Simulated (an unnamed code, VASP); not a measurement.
**One calculation of La3P, two programs**

```xyz
4
Lattice="0.0000 3.8154 3.8154 3.8154 0.0000 3.8154 3.8154 3.8154 0.0000" Properties=species:S:1:pos:R:3 pbc="T T T"
La    1.9077    1.9077    1.9077
La    5.7231    5.7231    5.7231
La    3.8154    3.8154    3.8154
P     0.0000    0.0000    0.0000
```

The cell was built by a generator and needn't be a form met in nature.

Alike in both runs: functional PBE; k mesh 4 × 4 × 4; occupations methfessel-paxton of order 1, width 0.1323 eV; no spin polarisation.

The unnamed code relaxed the structure, and its values are those at the end. VASP's run is a single point on that final structure, the one shown.

```csv
,VASP,unnamed code
version,VASP 6.6.1,unnamed code
potentials or method,"VASP PAW PBE potentials, release 64 (La, P)",PAW plane waves
plane-wave cutoff (eV),520,500
valence electrons in the cell,38,38
```

|  | VASP | unnamed code | unnamed code less VASP |
| --- | --- | --- | --- |
| gap on the k mesh at the Fermi level (eV) | none | none | - |
| pressure (GPa) | 0.0 | 0.0 | +0.01 |

A gap of «none» marks a metal or a gap that the smearing closes.

The runs have no spin-orbit coupling, so splittings on La are missing.

How long it took:

- unnamed code: 10 s of wall time on 1 thread of an Intel Xeon Platinum 8488C (Sapphire Rapids), started by `dft run input.yaml --threads 1 --pin off --max-ram 2560MiB --backend cpu --events-out ev --progress --plain --runs-dir out`.

Each run was timed once on a host shared with other jobs, which can slow it. The unnamed code's time covers its whole relaxation, of 5 steps. The unnamed code was a development build. These times show the scale of the cost.
